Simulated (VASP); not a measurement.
Output of a VASP run:

OSZICAR:
```
       N       E                     dE             d eps       ncg     rms          rms(c)
DAV:   1     0.751212933542E+02    0.75121E+02   -0.11040E+04   840   0.183E+03
DAV:   2    -0.105341726578E+02   -0.85655E+02   -0.78601E+02  1028   0.312E+02
DAV:   3    -0.153010220849E+02   -0.47668E+01   -0.46779E+01  1164   0.702E+01
DAV:   4    -0.154173823381E+02   -0.11636E+00   -0.11616E+00  1012   0.110E+01
DAV:   5    -0.154217651375E+02   -0.43828E-02   -0.43824E-02  1124   0.174E+00    0.667E+01
DAV:   6    -0.285724758581E+02   -0.13151E+02   -0.94683E+01   864   0.109E+02    0.250E+01
DAV:   7    -0.285931144341E+02   -0.20639E-01   -0.34582E+00  1052   0.207E+01    0.125E+01
DAV:   8    -0.286994560966E+02   -0.10634E+00   -0.92517E-01  1056   0.120E+01    0.201E+00
DAV:   9    -0.289532218193E+02   -0.25377E+00   -0.24982E-01  1360   0.557E+00    0.178E+00
DAV:  10    -0.289085468728E+02    0.44675E-01   -0.14431E-01   952   0.350E+00    0.111E+00
DAV:  11    -0.289568081705E+02   -0.48261E-01   -0.84320E-02  1152   0.312E+00    0.203E-01
DAV:  12    -0.289675089979E+02   -0.10701E-01   -0.82961E-03  1132   0.946E-01    0.140E-01
DAV:  13    -0.289679719804E+02   -0.46298E-03   -0.12794E-03  1220   0.311E-01    0.749E-02
DAV:  14    -0.289679594526E+02    0.12528E-04   -0.24497E-04  1228   0.119E-01    0.264E-02
DAV:  15    -0.289680234693E+02   -0.64017E-04   -0.13785E-04  1028   0.107E-01    0.609E-02
DAV:  16    -0.289680692464E+02   -0.45777E-04   -0.71972E-05   956   0.755E-02    0.898E-03
DAV:  17    -0.289680716420E+02   -0.23956E-05   -0.33994E-06  1040   0.180E-02    0.482E-03
DAV:  18    -0.289680717395E+02   -0.97546E-07   -0.26129E-07   832   0.550E-03
   1 F= -.28968072E+02 E0= -.28968069E+02  d E =-.623467E-05
```

### OUTCAR
```
------------------------ aborting loop because EDIFF is reached ----------------------------------------
  FORCE on cell =-STRESS in cart. coord.  units (eV):
  Direction    XX          YY          ZZ          XY          YZ          ZX
  --------------------------------------------------------------------------------------
  Total        0.9443168      0.9443168      0.9443168     -0.0000000      0.0000000      0.0000000
  in kB       53.0394528     53.0394528     53.0394528     -0.0000000      0.0000000      0.0000000
  external PRESSURE =      53.0394528 kB  Pullay stress =       0.0000000 kB
  volume of cell :       28.53
      direct lattice vectors                 reciprocal lattice vectors
     0.000000000  2.425119220  2.425119220    -0.206175431  0.206175431  0.206175431
     2.425119220  0.000000000  2.425119220     0.206175431 -0.206175431  0.206175431
     2.425119220  2.425119220  0.000000000     0.206175431  0.206175431 -0.206175431
 POSITION                                       TOTAL-FORCE (eV/Angst)
 -----------------------------------------------------------------------------------
      0.00000      0.00000      0.00000         0.000000      0.000000      0.000000
      2.42512      2.42512      2.42512        -0.000000     -0.000000     -0.000000
 -----------------------------------------------------------------------------------
    total drift:                                0.000000      0.000000      0.000000
  FREE ENERGIE OF THE ION-ELECTRON SYSTEM (eV)
  ---------------------------------------------------
  free  energy   TOTEN  =       -28.9680717395 eV

  energy  without entropy=      -28.9680655049  energy(sigma->0) =      -28.96806862
```
(Selected blocks of OUTCAR.)

### POSCAR
```
YN
1
    0.0000000000     2.4251192203     2.4251192203
    2.4251192203     0.0000000000     2.4251192203
    2.4251192203     2.4251192203     0.0000000000
Y N
1 1
Direct
  0.0000000000   0.0000000000   0.0000000000
  0.5000000000   0.5000000000   0.5000000000
```

### Question
Write an INCAR and KPOINTS that could have produced this output.

### Answer
One answer among several that fit: the input of the run itself, TPSS meta-GGA, plane waves, VASP's PBE PAW potentials (set 64).

INCAR:
```
ALGO = Normal
EDIFF = 1E-7
ENCUT = 520
ISIF = 2
ISMEAR = 0
LASPH = T
LCHARG = F
LMAXMIX = 4
LMIXTAU = T
LREAL = F
LWAVE = F
METAGGA = TPSS
NELM = 100
PREC = Accurate
SIGMA = 0.05
SYSTEM = YN
```

File KPOINTS:
```
Automatic mesh
0
Gamma
9 9 9
0 0 0
```

POTCAR, in this order: Y_sv N (PBE.64 set). Program: vasp_std.

The compound is YN in the rock salt structure. This cell is one point of a volume scan, at 0.97 of the reference volume.
